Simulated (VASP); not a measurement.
VASP runs on Mn3PtN (space group Pm-3m) share one base input (LDA (Ceperley-Alder, Perdew-Zunger), plane waves, VASP's LDA PAW potentials (set 64)) and change the settings named in each case.

File KPOINTS:
```
Regular mesh
0
Gamma
  7 7 7
0 0 0
```

**INCAR**
```
SYSTEM = Mn3PtN
PREC = Accurate; ENCUT = 400; LREAL = .FALSE.
LASPH = .TRUE.
EDIFF = 1E-6; NELM = 100; ALGO = Normal
LMAXMIX = 6
ISMEAR = 0; SIGMA = 0.136
ISPIN = 2
ISIF = 2
LWAVE = .FALSE.; LCHARG = .FALSE.; LORBIT = 11
```

File POSCAR:
```
Mn3PtN
3.8929360
  1.0000000000   0.0000000000   0.0000000000
  0.0000000000   1.0000000000   0.0000000000
  0.0000000000   0.0000000000   1.0000000000
Mn Pt N
3 1 1
direct
  0.0000000000   0.5000000000   0.5000000000
  0.5000000000   0.0000000000   0.5000000000
  0.5000000000   0.5000000000   0.0000000000
  0.0000000000   0.0000000000   0.0000000000
  0.5000000000   0.5000000000   0.5000000000
```

POTCAR, in this order: Mn_pv Pt N (LDA.64 set). Program: vasp_std. The INCAR's line for the spin-polarised start is left out here.

| change | E(σ→0) (eV/atom) | pressure (GPa) | moment (μB) | −TS (eV) |
|---|---|---|---|---|
| base run | -9.5610 | -22.43 | 7.04 | -0.0609 |
| GGA = PS, POTCAR Mn_pv Pt N (PBE.64 set) | -9.2296 | -5.57 | 9.15 | -0.0453 |
| GGA_COMPAT = .FALSE., ISPIN removed, LNONCOLLINEAR = .TRUE., LSORBIT = .TRUE., the same ferromagnetic start written as vectors along z, program vasp_ncl | -9.6449 | -22.80 | - | -0.0627 |
| KPOINTS 3×3×3 Γ-centred mesh | -9.5621 | -28.00 | 5.61 | -0.0749 |
| LDAU = .TRUE., LDAUJ = 0 0 0, LDAUL = 2 -1 -1, LDAUTYPE = 2, LDAUU = 3.0 0 0 | -8.3007 | 4.75 | 11.15 | -0.0252 |
 Energies of different potentials or functionals have different zeros.  All runs start ferromagnetic, with 4 μB on each Mn. Antiferromagnetic orders, among them the non-collinear triangular ones common in Mn antiperovskite nitrides, were not tried, so this need not be the ground state. Unless said otherwise, spin-orbit coupling is left out, though it shifts the bands of the heavy elements here. At 400 eV the pressure can carry a Pulay error.

Left out are runs that ran out of time, are held back, or changed the cell or the kind of run, fixed moments of cells without a moment, rows past the twelfth, gaps on odd meshes, pressures of charged cells and columns that move by less than the noise.

The structure comes from a computed database's Mn3PtN entry; how it stands against other phases isn't given here. The cell was not relaxed at this level, its lattice was scaled by up to 2.5 %.
